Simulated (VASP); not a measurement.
A cell of CuI (zinc blende) near equilibrium:

```yaml
crystal:
  lattice:
    - [0.00000, 2.96851, 2.96851]
    - [2.96851, 0.00000, 2.96851]
    - [2.96851, 2.96851, 0.00000]
  atoms:
    - { symbol: Cu, position: [0.00000, 0.00000, 0.00000] }
    - { symbol: I, position: [0.25000, 0.25000, 0.25000] }
```

The numbers are results of PBEsol GGA, VASP's PBE PAW potentials (set 64) (plane waves; VASP), not measurements.

Unless said otherwise, spin-orbit coupling is left out, though it shifts the bands of the heavy elements here.

```tsv
run	ΔE (meV/atom)	σxx	σyy	σzz	largest shear component, with its sign (GPa)	gap (eV)
as it is	0.0	0.09	0.09	0.09	0.00	1.20
after one change	3.2	0.18	0.16	0.18	1.30	1.15
```
Stress is in GPa, positive when the cell is compressed; gaps are those on the k-mesh, and 0.00 means metallic. The atoms keep their fractional positions after the change; letting them relax would lower the energy and the shear stress.

Problem. Name the change that produced these shifts.
A. shear strain γ_xz = -3.0 %
B. uniaxial strain of +1.5 % along x
C. uniaxial strain of +1.5 % along z

Solution. A, shear strain γ_xz = -3.0 %

The compound is CuI in the zinc blende structure.
